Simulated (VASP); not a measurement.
Write the native input for VASP 6.6.1 that does the following.

- Task: single point
- Functional: rev-vdW-DF2
- Potentials or basis: VASP PAW PBE potentials, release 64 (Cu, C)
- Cutoff: 520 eV
- k mesh: 12 × 12 × 1
- Occupations: fermi-dirac, width 0.05 eV
- Spin: no spin polarisation
- Further INCAR settings: ALGO = Normal; EDIFF = 1e-06

The structure of Cu5C2 lies in POSCAR:

```
Cu5C2
1.0
    2.5560000000      0.0000000000      0.0000000000
   -1.2780000000      2.2135609321      0.0000000000
    0.0000000000      0.0000000000     29.3480000000
Cu C
5 2
Direct
    0.0000000000      0.0000000000      0.2214801690
    0.3333333333      0.6666666667      0.2925923402
    0.6666666667      0.3333333333      0.3637045114
    0.0000000000      0.0000000000      0.4348166826
    0.3333333333      0.6666666667      0.5059288538
    0.3333333333      0.6666666667      0.7785198310
    0.6666666667      0.3333333333      0.7785198310
```

The cell was built by a generator and needn't be a form met in nature.

These files were run (other wordings do the same):

INCAR

```
AGGAC = 0.0
ALGO = Normal
EDIFF = 1E-6
ENCUT = 520
GGA = MK
ISIF = 2
ISMEAR = -1
LASPH = True
LCHARG = False
LREAL = False
LUSE_VDW = True
LWAVE = False
NELM = 100
PARAM1 = 0.1234
PARAM2 = 0.711357
PREC = Accurate
SIGMA = 0.05
ZAB_VDW = -1.8867
```

KPOINTS

```
k-points
0
Gamma
  12 12 1
```

Potentials or basis: VASP PAW PBE potentials, release 64 (Cu, C).

Command:

```console
$ cat potpaw_PBE.64/Cu/POTCAR potpaw_PBE.64/C/POTCAR > POTCAR
$ mpirun -np 1 vasp_std > vasp.out
```

It gave:

* Largest force: 0.094 eV/Å
* Band gap on the k mesh: none (metal or under the smearing width)

Caveat: the PAW data sets were made with another functional, which shifts forces and pressure a little.

Run time: 9.2 min on 1 thread of Intel(R) Xeon(R) Platinum 8488C (Sapphire Rapids), on a shared host, peak memory 0.77 GiB.
